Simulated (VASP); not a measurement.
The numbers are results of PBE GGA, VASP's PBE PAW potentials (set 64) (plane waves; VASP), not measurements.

VASP input:

INCAR:
```
SYSTEM=Dy
PREC=Accurate; ENCUT=480; LREAL=.FALSE.
LASPH=.TRUE.
EDIFF=1E-7; NELM=100; ALGO=Normal
LMAXMIX=6
ISMEAR=1; SIGMA=0.1
GGA=PE
ISIF=2
LWAVE=.FALSE.; LCHARG=.FALSE.
```

**POSCAR**
```
Dy
1.0
  1.8149381532  -3.1750005365   0.0000000000
  1.8149381532   3.1750005365   0.0000000000
  0.0000000000   0.0000000000   5.5907981528
Dy
2
direct
  0.3333330000   0.6666670000   0.2500000000
  0.6666670000   0.3333330000   0.7500000000
```

File KPOINTS:
```
Automatic mesh
0
Gamma
10 10 6
0 0 0
```

POTCAR, in this order: Dy_3 (PBE.64 set). Program: vasp_std.

Output of the run:

### OUTCAR
```
 ion  position               nearest neighbor table
   1  0.333  0.667  0.250-   2 3.50   2 3.50   2 3.50   2 3.50   2 3.51   2 3.51
   2  0.667  0.333  0.750-   1 3.50   1 3.50   1 3.50   1 3.50   1 3.51   1 3.51
  LATTYP: Found a base centered orthorhombic cell.
 ALAT       =     3.6298763064
 B/A-ratio  =     1.7493712008
 C/A-ratio  =     1.5402172639
 Subroutine PRICEL returns:
 Original cell was already a primitive cell.
 Subroutine GETGRP returns: Found  8 space group operations
The static configuration has the point symmetry C_2h.
 The point group associated with its full space group is D_2h.
The dynamic configuration has the point symmetry C_2h.
 Subroutine INISYM returns: Found  8 space group operations
 Subroutine IBZKPT returns following result:
 Found    124 irreducible k-points:

 Following reciprocal coordinates:
            Coordinates               Weight
  0.000000  0.000000  0.000000      1.000000
  0.100000  0.000000  0.000000      4.000000
  0.200000  0.000000  0.000000      4.000000
  0.300000 -0.000000  0.000000      4.000000
  0.400000  0.000000  0.000000      4.000000
  0.500000 -0.000000  0.000000      2.000000
  0.100000  0.100000  0.000000      2.000000
  0.200000  0.100000  0.000000      4.000000
  0.300000  0.100000  0.000000      4.000000
  0.400000  0.100000  0.000000      4.000000
  0.500000  0.100000  0.000000      4.000000
 -0.400000  0.100000  0.000000      4.000000
 -0.300000  0.100000  0.000000      4.000000
 -0.200000  0.100000  0.000000      4.000000
 -0.100000  0.100000  0.000000      2.000000
  0.200000  0.200000  0.000000      2.000000
  0.300000  0.200000  0.000000      4.000000
  0.400000  0.200000  0.000000      4.000000
  0.500000  0.200000  0.000000      4.000000
 -0.400000  0.200000  0.000000      4.000000
 -0.300000  0.200000  0.000000      4.000000
 -0.200000  0.200000  0.000000      2.000000
  0.300000  0.300000  0.000000      2.000000
  0.400000  0.300000  0.000000      4.000000
  0.500000  0.300000  0.000000      4.000000
 -0.400000  0.300000  0.000000      4.000000
 -0.300000  0.300000  0.000000      2.000000
  0.400000  0.400000  0.000000      2.000000
  0.500000  0.400000  0.000000      4.000000
 -0.400000  0.400000  0.000000      2.000000
  0.500000  0.500000  0.000000      1.000000
  0.000000  0.000000  0.166667      2.000000
  0.100000  0.000000  0.166667      8.000000
  0.200000  0.000000  0.166667      8.000000
  0.300000 -0.000000  0.166667      8.000000
  0.400000  0.000000  0.166667      8.000000
  0.500000 -0.000000  0.166667      4.000000
  0.100000  0.100000  0.166667      4.000000
  0.200000  0.100000  0.166667      8.000000
  0.300000  0.100000  0.166667      8.000000
   k-points           NKPTS =    124   k-points in BZ     NKDIM =    124   number of bands    NBANDS=     13
   number of dos      NEDOS =    301   number of ions     NIONS =      2
   total plane-waves  NPLWV =  31360
   dimension x,y,z NGX =    28 NGY =   28 NGZ =   40
   dimension x,y,z NGXF=    56 NGYF=   56 NGZF=   80
   ions per type =               2
   PREC   = accura    normal or accurate (medium, high low for compatibility)
   ISTART =      0    job   : 0-new  1-cont  2-samecut
   ICHARG =      2    charge: 1-file 2-atom 10-const
   ISPIN  =      1    spin polarized calculation?
   LNONCOLLINEAR =      F non collinear calculations
   LSORBIT =      F    spin-orbit coupling
   INIWAV =      1    electr: 0-lowe 1-rand  2-diag
   ENCUT  =  480.0 eV  35.28 Ry    5.94 a.u.   6.53  6.53  9.99*2*pi/ulx,y,z
   NELM   =    100;   NELMIN=  2; NELMDL= -5     # of ELM steps
   EDIFF  = 0.1E-06   stopping-criterion for ELM
...
```

**OSZICAR**
```
       N       E                     dE             d eps       ncg     rms          rms(c)
DAV:   1     0.482666135801E+02    0.48267E+02   -0.85152E+03  3248   0.117E+03
DAV:   2    -0.578733652400E+01   -0.54054E+02   -0.52940E+02  3259   0.302E+02
DAV:   3    -0.893360453419E+01   -0.31463E+01   -0.28841E+01  4500   0.393E+01
DAV:   4    -0.906279442806E+01   -0.12919E+00   -0.12570E+00  4179   0.846E+00
DAV:   5    -0.906712964336E+01   -0.43352E-02   -0.43311E-02  4602   0.112E+00    0.239E+01
DAV:   6    -0.906639583267E+01    0.73381E-03   -0.24871E-02  4879   0.146E+00    0.143E+01
DAV:   7    -0.907393710154E+01   -0.75413E-02   -0.46080E-02  4817   0.202E+00    0.249E-01
DAV:   8    -0.907360558165E+01    0.33152E-03   -0.26073E-03  4069   0.426E-01    0.622E-02
DAV:   9    -0.907362099924E+01   -0.15418E-04   -0.21817E-04  4129   0.136E-01    0.328E-02
DAV:  10    -0.907361420547E+01    0.67938E-05   -0.36109E-05  4219   0.481E-02    0.410E-02
DAV:  11    -0.907361511026E+01   -0.90480E-06   -0.40373E-06  3839   0.169E-02    0.138E-03
DAV:  12    -0.907361538541E+01   -0.27515E-06   -0.41060E-07  3808   0.598E-03    0.334E-03
DAV:  13    -0.907361524847E+01    0.13694E-06   -0.48680E-08  2087   0.196E-03    0.249E-04
DAV:  14    -0.907361525335E+01   -0.48772E-08   -0.73780E-09  2022   0.100E-03
   1 F= -.90736153E+01 E0= -.90743778E+01  d E =0.228759E-02
```

**OUTCAR**
```
------------------------ aborting loop because EDIFF is reached ----------------------------------------
  FORCE on cell =-STRESS in cart. coord.  units (eV):
  Direction    XX          YY          ZZ          XY          YZ          ZX
  --------------------------------------------------------------------------------------
  Total       -0.0395781     -0.2953470     -0.0536606      0.0000000      0.0000000      0.0000000
  in kB       -0.9841384     -7.3440182     -1.3343087      0.0000000      0.0000000      0.0000000
  external PRESSURE =      -3.2208218 kB  Pullay stress =       0.0000000 kB
  volume of cell :       64.43
      direct lattice vectors                 reciprocal lattice vectors
     1.814938153 -3.175000536  0.000000000     0.275491481 -0.157480288  0.000000000
     1.814938153  3.175000536  0.000000000     0.275491481  0.157480288  0.000000000
     0.000000000  0.000000000  5.590798153     0.000000000  0.000000000  0.178865338
 POSITION                                       TOTAL-FORCE (eV/Angst)
 -----------------------------------------------------------------------------------
      1.81494      1.05834      1.39770         0.000000     -0.015852      0.000000
      1.81494     -1.05834      4.19310         0.000000      0.015852      0.000000
 -----------------------------------------------------------------------------------
    total drift:                                0.000000      0.000000      0.000000
  FREE ENERGIE OF THE ION-ELECTRON SYSTEM (eV)
  ---------------------------------------------------
  free  energy   TOTEN  =        -9.0736152533 eV

  energy  without entropy=       -9.0759028476  energy(sigma->0) =       -9.07437778
```
(Selected blocks of OUTCAR.)

The 4f electrons are frozen in the core of the lanthanide potential, so 4f levels, which can set the real gap, and their magnetism are missing.

The compound is Dy in the hcp structure. This cell was strained or had an atom moved on purpose.
